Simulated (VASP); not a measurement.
Input of a VASP 6.6.1 run:

File INCAR:

```
  PREC = Accurate
  ENCUT = 520
  EDIFF = 1E-7
  ISMEAR = -1
  SIGMA = 0.03
  LREAL = False
  LASPH = True
  NELM = 100
  ALGO = Fast
  ISIF = 2
  LWAVE = False
  LCHARG = False
  LDIPOL = True
  IDIPOL = 3
  DIPOL = 0.5 0.5 0.500
  GGA = PE
  NBANDS = 23
```

File KPOINTS:

```
regular mesh
0
Gamma
  12 12 1
```

Contents of POSCAR:

```
Tl2S
1.0
    4.0573544330      0.0000000000      0.0000000000
   -2.0286772165      3.5137720112      0.0000000000
    0.0000000000      0.0000000000     19.5873000000
S Tl
1 2
Direct
    0.0000000000      0.0000000000      0.5000000000
    0.3333333333      0.6666666667      0.5915713409
    0.3333333333      0.6666666667      0.4084286591
```

Potentials or basis: VASP PAW PBE potentials, release 64 (S, Tl_d).

Launch:

```console
$ cat potpaw_PBE.64/S/POTCAR potpaw_PBE.64/Tl_d/POTCAR > POTCAR
$ mpirun -np 1 vasp_std > vasp.out
```

(1) Estimate the band gap on the k mesh.

(2) Predict the largest force.

Answers

(1) 1.86 eV, indirect (least direct gap 1.96 eV).

(2) 0.004 eV/Å.

Caveat: spin-orbit coupling is left out, which as a rule narrows the gap of such compounds by several tenths of an eV.

Time and hardware: the PBE single point behind this (3 atoms in its input) took 3.6 min on one MPI rank of Intel Xeon Platinum 8259CL (Skylake/Cascade Lake). The host was shared with other jobs.
